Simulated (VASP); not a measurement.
Energy against volume of EuO (rock salt). Level of theory: PBE GGA with D3 dispersion (Becke-Johnson damping), VASP's PBE PAW potentials (set 64) (plane waves; VASP). Numerical set-up: 520 eV cut-off, 9×9×9 Γ-centred mesh, Gaussian smearing of 0.050 eV, potentials Eu_2 O.

The 4f electrons are frozen in the core of the lanthanide potential, so 4f levels, which can set the real gap, and their magnetism are missing.

```csv
V (Å³/atom),E (eV/atom)
14.533,-6.90440
14.982,-6.91017
15.431,-6.90578
15.881,-6.89286
```

**Question.** Fit these four points and predict the energy of the run at 14.083 Å³/atom.

**Answer.** A cubic in V^(−2/3), the third-order Birch-Murnaghan form, passes through the four points with V0 = 15.00 Å³/atom and B0 = 120 GPa, and gives -6.8864 eV/atom there. The run gave -6.8866 eV/atom, -0.2 meV/atom from the fit; all five points give B0 = 119 GPa.

The compound is EuO in the rock salt structure. It was relaxed first, which changed the volume by -12 %.
